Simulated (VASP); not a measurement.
# PtRh3 (Fm-3m) in VASP: relaxation of cell and atoms with r2SCAN

Aim: the relaxation of cell and atoms of PtRh3 with r2SCAN.

Everything below comes from runs of VASP 6.6.1. Logs are shortened: lines on timing, memory, paths and dates and some standing lists are left out, and cuts for length are marked.

**1. The cell of the first run**

It takes space group Fm-3m (No. 225, cubic). Conventional cell: a = 6.144 Å, b = 6.144 Å, c = 6.144 Å, α = 90.00°, β = 90.00°, γ = 90.00°. Within 3.5 Å of Pt (site symmetry m-3m) lie 14 Rh at 2.66 to 3.07 Å. Within 3.5 Å of Rh (site symmetry m-3m) lie 8 Rh at 2.66 Å and 6 Pt at 3.07 Å. Within 3.5 Å of Rh (site symmetry -43m) lie 4 Pt at 2.66 Å and 10 Rh at 2.66 to 3.07 Å.

**2. Relaxation of cell and atoms, r2SCAN**

Contents of POSCAR:

```
PtRh3
1.0
    0.0000000000      3.0719379025      3.0719379025
    3.0719379025      0.0000000000      3.0719379025
    3.0719379025      3.0719379025      0.0000000000
Pt Rh
1 3
Direct
    0.0000000000      0.0000000000      0.0000000000
    0.5000000000      0.5000000000      0.5000000000
    0.2500000000      0.2500000000      0.2500000000
    0.7500000000      0.7500000000      0.7500000000
```

Contents of INCAR.step1:

```
SYSTEM = PtRh3
PREC = Accurate
ENCUT = 550
ISMEAR = -1
SIGMA = 0.1
LREAL = .FALSE.
LASPH = .TRUE.
NELM = 120
GGA = PE
ALGO = Normal
EDIFF = 1E-5
LWAVE = .TRUE.
LCHARG = .FALSE.
GGA_COMPAT = .FALSE.
IBRION = 2
ISIF = 3
EDIFFG = -0.005
NELMIN = 4
NSW = 100
```

Contents of INCAR.step2:

```
SYSTEM = PtRh3
PREC = Accurate
ENCUT = 550
EDIFF = 1E-7
ISMEAR = -1
SIGMA = 0.1
LREAL = .FALSE.
LASPH = .TRUE.
NELM = 120
ALGO = Normal
ISIF = 3
LWAVE = .FALSE.
LCHARG = .FALSE.
METAGGA = R2SCAN
LMIXTAU = .TRUE.
IBRION = 2
NSW = 60
EDIFFG = -0.01
ISTART = 1
GGA_COMPAT = .FALSE.
NELMIN = 4
```

Contents of KPOINTS:

```
Automatic mesh
0
G
  7 7 7
  0 0 0
```

Potentials or basis: VASP PAW PBE potentials, release 64 (Pt, Rh_pv).

Command:

```
cat potpaw_PBE.64/Pt/POTCAR potpaw_PBE.64/Rh_pv/POTCAR > POTCAR
cp INCAR.step1 INCAR
mpirun -np 1 vasp_std > vasp.out
cp INCAR.step2 INCAR
mpirun -np 1 vasp_std > vasp.out
```

OUTCAR:

```text
SYSTEM = PtRh3
   PREC = Accurate
   ENCUT = 550
   EDIFF = 1E-7
   ISMEAR = -1
   LREAL = .FALSE.
   LASPH = .TRUE.
   NELM = 120
   ISIF = 3
   METAGGA = R2SCAN
   IBRION = 2
   NSW = 60
   EDIFFG = -0.01
   ISTART = 1
   NELMIN = 4

 ion  position               nearest neighbor table
   1  0.000  0.000  0.000-   4 2.66   4 2.66   4 2.66   3 2.66   4 2.66   3 2.66   3 2.66   3 2.66
                             2 3.07   2 3.07   2 3.07   2 3.07   2 3.07   2 3.07
   2  0.500  0.500  0.500-   3 2.66   3 2.66   3 2.66   3 2.66   4 2.66   4 2.66   4 2.66   4 2.66
                             1 3.07   1 3.07   1 3.07   1 3.07   1 3.07   1 3.07
   3  0.250  0.250  0.250-   1 2.66   1 2.66   1 2.66   1 2.66   2 2.66   2 2.66   2 2.66   2 2.66
                             4 3.07   4 3.07   4 3.07   4 3.07   4 3.07   4 3.07
   4  0.750  0.750  0.750-   2 2.66   2 2.66   2 2.66   1 2.66   2 2.66   1 2.66   1 2.66   1 2.66
                             3 3.07   3 3.07   3 3.07   3 3.07   3 3.07   3 3.07

  LATTYP: Found a face centered cubic cell.
 ALAT       =     6.1438758050

  Lattice vectors:

 A1 = (   0.0000000000,   3.0719379025,   3.0719379025)
 A2 = (   3.0719379025,   0.0000000000,   3.0719379025)
 A3 = (   3.0719379025,   3.0719379025,   0.0000000000)

Analysis of symmetry for initial positions (statically):
=====================================================================
 Subroutine PRICEL returns:
 Original cell was already a primitive cell.

 Routine SETGRP: Setting up the symmetry group for a
 face centered cubic supercell.

 Subroutine GETGRP returns: Found 48 space group operations
 (whereof 48 operations were pure point group operations)
 out of a pool of 48 trial point group operations.

The static configuration has the point symmetry O_h .

Analysis of symmetry for dynamics (positions and initial velocities):
=====================================================================
 Subroutine PRICEL returns:
 Original cell was already a primitive cell.

 Routine SETGRP: Setting up the symmetry group for a
 face centered cubic supercell.

 Subroutine GETGRP returns: Found 48 space group operations
 (whereof 48 operations were pure point group operations)
 out of a pool of 48 trial point group operations.

The dynamic configuration has the point symmetry O_h .

 Subroutine INISYM returns: Found 48 space group operations
 (whereof 48 operations are pure point group operations),
 and found     1 'primitive' translations

----------------------------------------------------------------------------------------

                                     Primitive cell

[... 81 lines left out ...]
   ISTART =      1    job   : 0-new  1-cont  2-samecut
   ICHARG =      0    charge: 1-file 2-atom 10-const
   ISPIN  =      1    spin polarized calculation?
   LNONCOLLINEAR =      F non collinear calculations
   LSORBIT =      F    spin-orbit coupling
   LASPH  =      T    aspherical Exc in radial PAW
   ENCUT  =  550.0 eV  40.42 Ry    6.36 a.u.   8.31  8.31  8.31*2*pi/ulx,y,z
   NELM   =    120;   NELMIN=  4; NELMDL=  0     # of ELM steps
   EDIFF  = 0.1E-06   stopping-criterion for ELM
   LREAL  =      F    real-space projection
   EDIFFG = -.1E-01   stopping-criterion for IOM
   NSW    =     60    number of steps for IOM
   IBRION =      2    ionic relax: 0-MD 1-quasi-New 2-CG
   NFREE  =      1    steps in history (QN), initial steepest desc. (CG)
   ISIF   =      3    stress and relaxation
   ISYM   =      2    0-nonsym 1-usesym 2-fastsym
   POTIM  = 0.5000    time-step for ionic-motion
   TEBEG  =    0.0;   TEEND  =   0.0 temperature during run
   PSTRESS=    0.0 pullay stress
   NELECT =      55.0000    total number of electrons
   NUPDOWN=      -1.0000    fix difference up-down
   EMIN   =  10.00;   EMAX   =-10.00  energy-range for DOS
   EFERMI =   0.00;   METHOD = LEGACY
   ISMEAR =    -1;   SIGMA  =   0.10  broadening in eV -4-tet -1-fermi 0-gaus
   EFERMI_NEDOS =   21; number of points for ismear=-14 and -15
   IALGO  =     38    algorithm
   IMIX   =      4    mixing-type and parameters
     AMIX     =   0.40;   BMIX     =  1.00
     AMIX_MAG =   1.60;   BMIX_MAG =  1.00
  volume/ion in A,a.u.               =      14.49        97.81
  Fermi-wavevector in a.u.,A,eV,Ry     =   1.608570  3.039757 35.205040  2.587497
  Thomas-Fermi vector in A             =   2.704418
   LORBIT       =      0    0 simple, 1 ext, 2 COOP (PROOUT), +10 PAW based schemes
   METAGGA = R2SCAN    functional components
   LHFCALC =     F    Hartree Fock is set to
   AEXX    =    0.0000 exact exchange contribution
   IVDW    =     0    specifies the selected vdW correction
   LEPSILON=     F    determine dielectric tensor
   LRPA    =     F    only Hartree local field effects (RPA)
 conjugate gradient relaxation of ions
 non-spin polarized calculation
  energy-cutoff  :      550.00
  volume of cell :       57.98
 maximum number of plane-waves:      1721
 NGX is ok and might be reduce to    36
   NGX = 17   NGY = 17   NGZ = 17

--------------------------------------- Ionic step        1  -------------------------------------------

 number of electron      55.0000001 magnetization

 Free energy of the ion-electron system (eV)
  ---------------------------------------------------
  ext. energy  EPLUGINS =         0.00000000
  ---------------------------------------------------
  free energy    TOTEN  =      -122.87795152 eV

  energy without entropy =     -122.64852319  energy(sigma->0) =     -122.76323736

------------------------ aborting loop because EDIFF is reached ----------------------------------------

  FORCE on cell =-STRESS in cart. coord.  units (eV):
  Direction    XX          YY          ZZ          XY          YZ          ZX
  --------------------------------------------------------------------------------------
  -------------------------------------------------------------------------------------
  Total        0.3536417      0.3536417      0.3536417      0.0000000     -0.0000000      0.0000000
  in kB        9.7725255      9.7725255      9.7725255      0.0000000     -0.0000000      0.0000000
  external PRESSURE =       9.7725255 kB  Pullay stress =       0.0000000 kB
[... 63 lines left out ...]
--------------------------------------- Ionic step        3  -------------------------------------------

 number of electron      55.0000001 magnetization

 Free energy of the ion-electron system (eV)
  ---------------------------------------------------
  ext. energy  EPLUGINS =         0.00000000
  ---------------------------------------------------
  free energy    TOTEN  =      -122.87861125 eV

  energy without entropy =     -122.64800274  energy(sigma->0) =     -122.76330700

 E-fermi :  10.7987     XC(G=0): -14.7638

 val. band max:       10.7763567177   @ k =   0.4286   0.2857   0.1429
 cond. band min:      10.8453083204   @ k =   0.4286   0.2857   0.0000
 fundamental gap:      0.0689516027
 Fermi energy:        10.7986947879

 k-point     1 :       0.0000    0.0000    0.0000
  band No.  band energies     occupation
      1     -36.9549      2.00000
      2     -36.9549      2.00000
      3     -36.9549      2.00000
      4     -36.8806      2.00000
      5     -36.8806      2.00000
      6     -36.8806      2.00000
[... 740 lines left out ...]
  FREE ENERGIE OF THE ION-ELECTRON SYSTEM (eV)
  ---------------------------------------------------
  free  energy   TOTEN  =      -122.8786112548 eV

  energy  without entropy=     -122.6480027429  energy(sigma->0) =     -122.76330700

 reached required accuracy - stopping structural energy minimisation
```

OUTCAR.step1:

```text
SYSTEM = PtRh3
   PREC = Accurate
   ENCUT = 550
   ISMEAR = -1
   LREAL = .FALSE.
   LASPH = .TRUE.
   NELM = 120
   GGA = PE
   EDIFF = 1E-5
   IBRION = 2
   ISIF = 3
   EDIFFG = -0.005
   NELMIN = 4
   NSW = 100
[... 1049 lines left out ...]
 fundamental gap:      0.0593979202
 Fermi energy:        10.6429999573

 k-point     1 :       0.0000    0.0000    0.0000
  band No.  band energies     occupation
      1     -35.6611      2.00000
      2     -35.6611      2.00000
      3     -35.6611      2.00000
      4     -35.5955      2.00000
      5     -35.5955      2.00000
      6     -35.5955      2.00000
[... 740 lines left out ...]
  FREE ENERGIE OF THE ION-ELECTRON SYSTEM (eV)
  ---------------------------------------------------
  free  energy   TOTEN  =       -26.8833541442 eV

  energy  without entropy=      -26.6133354581  energy(sigma->0) =      -26.74834480

 reached required accuracy - stopping structural energy minimisation
```

OSZICAR.step1:

```text
N       E                     dE             d eps       ncg     rms          rms(c)
DAV:   1     0.654072389065E+03    0.65407E+03   -0.34164E+04  1384   0.191E+03
DAV:   2    -0.907693661440E+01   -0.66315E+03   -0.65181E+03  1463   0.561E+02
DAV:   3    -0.282621612047E+02   -0.19185E+02   -0.18673E+02  1411   0.102E+02
DAV:   4    -0.285261690348E+02   -0.26401E+00   -0.26106E+00  1461   0.110E+01
[... 37 lines left out ...]
DAV:   1    -0.268836289535E+02   -0.27869E-03   -0.48614E-03  1322   0.634E-01    0.121E-01
DAV:   2    -0.268834780481E+02    0.15091E-03   -0.18812E-03  1325   0.357E-01    0.100E-01
DAV:   3    -0.268833691780E+02    0.10887E-03   -0.82890E-04  1163   0.213E-01    0.468E-02
DAV:   4    -0.268833617108E+02    0.74672E-05   -0.12219E-04  1172   0.984E-02    0.321E-02
DAV:   5    -0.268833541442E+02    0.75666E-05   -0.31240E-05   687   0.578E-02
   4 F= -.26883354E+02 E0= -.26748345E+02  d E =-.265142E-01
```

It took 14 min on 1 thread of Oxide Virtual Turin-like, shared host; peak memory 0.21 GiB.

What came out:

| Property | Result |
| --- | --- |
| Free energy | -122.8786 eV |
| Relaxed volume | 14.55 Å³/atom |
| Relaxed cell | a = 4.350 Å, b = 4.350 Å, c = 4.350 Å, α = 60.00°, β = 60.00°, γ = 60.00° |
| Space group after relaxing (to 0.1 Å) | Fm-3m (No. 225) |
| Energy gained by relaxing | 0.2 meV/atom |
| Ionic steps | 3 |
| Pressure after relaxing | 0.0 GPa |
| Band gap on the k mesh | zero (an odd number of electrons rules out a gap without spin polarisation) |

Step by step:
```tsv
step	energy change (eV)	largest force (eV/Å)	pressure (GPa)	volume (Å³)
1	0.0000	0.0000	0.98	57.98
2	0.0030	0.0000	-2.22	58.72
3	-0.0007	0.0000	0.01	58.20
```

Final structure:
```xyz
4
Lattice="0.0000 3.0758 3.0758 3.0758 0.0000 3.0758 3.0758 3.0758 0.0000" Properties=species:S:1:pos:R:3 pbc="T T T"
Pt    0.0000    0.0000    0.0000
Rh    3.0758    3.0758    3.0758
Rh    1.5379    1.5379    1.5379
Rh    4.6137    4.6137    4.6137
```

Levels at points of the mesh, in eV from the Fermi level:
| k point | band 23 | band 24 | band 25 | band 26 | band 27 | band 28 | band 29 | band 30 | band 31 | band 32 |
| --- | --- | --- | --- | --- | --- | --- | --- | --- | --- | --- |
| (0.00, 0.00, 0.00) | -0.77 | -0.23 | -0.23 | -0.10 | -0.10 | 1.01 | 1.01 | 1.01 | 7.71 | 9.39 |

Caveat: the PAW data sets were made with another functional, which shifts forces and pressure a little; spin-orbit coupling is left out, which moves the levels of the heavy elements.

The gap in the log of VASP goes by the Fermi energy; the results here count the filled bands.